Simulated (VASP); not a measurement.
Output of a VASP run:

OSZICAR:
```
       N       E                     dE             d eps       ncg     rms          rms(c)
DAV:   1     0.373778738619E+03    0.37378E+03   -0.20814E+04  1860   0.276E+03
DAV:   2     0.292642820600E+02   -0.34451E+03   -0.33558E+03  1824   0.451E+02
DAV:   3    -0.577934134654E+01   -0.35044E+02   -0.33747E+02  2364   0.182E+02
DAV:   4    -0.703671721033E+01   -0.12574E+01   -0.12127E+01  2450   0.366E+01
DAV:   5    -0.706267310143E+01   -0.25956E-01   -0.24470E-01  2604   0.370E+00    0.162E+01
DAV:   6    -0.536134599929E+01    0.17013E+01   -0.27949E+01  2064   0.120E+02    0.734E+00
DAV:   7    -0.426218254033E+01    0.10992E+01   -0.71063E+00  2248   0.883E+01    0.493E+00
DAV:   8    -0.424805743703E+01    0.14125E-01   -0.48369E-01  2636   0.899E+00    0.323E+00
DAV:   9    -0.424866399913E+01   -0.60656E-03   -0.33843E-01  2812   0.141E+01    0.205E+00
DAV:  10    -0.421761410781E+01    0.31050E-01   -0.15835E-01  2896   0.109E+01    0.135E-01
DAV:  11    -0.421877490523E+01   -0.11608E-02   -0.14869E-02  2374   0.129E+00    0.216E-01
DAV:  12    -0.421853046168E+01    0.24444E-03   -0.31630E-04  2686   0.227E-01    0.911E-02
DAV:  13    -0.421839748331E+01    0.13298E-03   -0.23588E-04  2650   0.169E-01    0.138E-02
DAV:  14    -0.421839461031E+01    0.28730E-05   -0.21306E-05  2264   0.513E-02    0.956E-03
DAV:  15    -0.421839219410E+01    0.24162E-05   -0.50085E-07  1844   0.948E-03    0.352E-03
DAV:  16    -0.421839408840E+01   -0.18943E-05   -0.12350E-07  1018   0.108E-02    0.170E-03
DAV:  17    -0.421839503041E+01   -0.94201E-06   -0.48528E-08  1022   0.370E-03    0.205E-04
DAV:  18    -0.421839515491E+01   -0.12450E-06   -0.34130E-08   998   0.216E-03    0.335E-04
DAV:  19    -0.421839514892E+01    0.59854E-08   -0.84941E-09   990   0.149E-03
   1 F= -.42183951E+01 E0= -.42183951E+01  d E =0.000000E+00
```

### OUTCAR
```
------------------------ aborting loop because EDIFF is reached ----------------------------------------
  FORCE on cell =-STRESS in cart. coord.  units (eV):
  Direction    XX          YY          ZZ          XY          YZ          ZX
  --------------------------------------------------------------------------------------
  Total       -0.1559179     -0.1559179     -0.1559179     -0.0000000     -0.0000000      0.0000000
  in kB       -4.8092968     -4.8092968     -4.8092968     -0.0000000     -0.0000000      0.0000000
  external PRESSURE =      -4.8092968 kB  Pullay stress =       0.0000000 kB
  volume of cell :       51.94
      direct lattice vectors                 reciprocal lattice vectors
     3.731141161  0.000000000  0.000000000     0.268014518  0.000000000  0.000000000
     0.000000000  3.731141161  0.000000000     0.000000000  0.268014518  0.000000000
     0.000000000  0.000000000  3.731141161     0.000000000  0.000000000  0.268014518
  FREE ENERGIE OF THE ION-ELECTRON SYSTEM (eV)
  ---------------------------------------------------
  free  energy   TOTEN  =        -4.2183951489 eV

  energy  without entropy=       -4.2183951489  energy(sigma->0) =       -4.21839515

 total charge

# of ion       s       p       d       tot
------------------------------------------
    1        0.422   0.358   9.205   9.986
    2        0.422   0.358   9.205   9.986
    3        0.422   0.358   9.205   9.986
    4        0.651   0.492   8.662   9.805
--------------------------------------------------
tot          1.918   1.567  36.277  39.762
```
(Selected blocks of OUTCAR.)

### POSCAR
```
Cu3Au
1
    3.7311411608     0.0000000000    -0.0000000000
    0.0000000000     3.7311411608     0.0000000000
    0.0000000000     0.0000000000     3.7311411608
Cu Au
3 1
Direct
  0.0000000000   0.5000000000   0.5000000000
  0.5000000000   0.0000000000   0.5000000000
  0.5000000000   0.5000000000   0.0000000000
  0.0000000000   0.0000000000   0.0000000000
```

### Question
Reconstruct the remaining input files.

### Answer
Several could match; the one computed here: the input of the run itself, vdW-DF-cx, plane waves, VASP's PBE PAW potentials (set 64).

### INCAR
```
# general
SYSTEM   = Cu3Au
PREC     = Accurate
ENCUT    = 520
LREAL    = .False.
LASPH    = .True.

# electronic loop
EDIFF    = 1E-7   # SCF stop (eV)
NELM     = 100
ALGO     = Normal
LMAXMIX  = 6

# smearing
ISMEAR   = -5

# functional
GGA      = CX
LUSE_VDW = .True.
AGGAC    = 0.0

# ions
ISIF     = 2

# output
LWAVE    = .False.
LCHARG   = .True.
LORBIT   = 11   # lm-projected
NEDOS    = 601
```

File KPOINTS:
```
Automatic mesh
0
Gamma
9 9 9
0 0 0
```

POTCAR, in this order: Cu Au (PBE.64 set). Program: vasp_std.

For a metal the tetrahedron method with Blöchl corrections gives inexact stress and forces.

The compound is Cu3Au in the L1_2 structure. It was relaxed first.
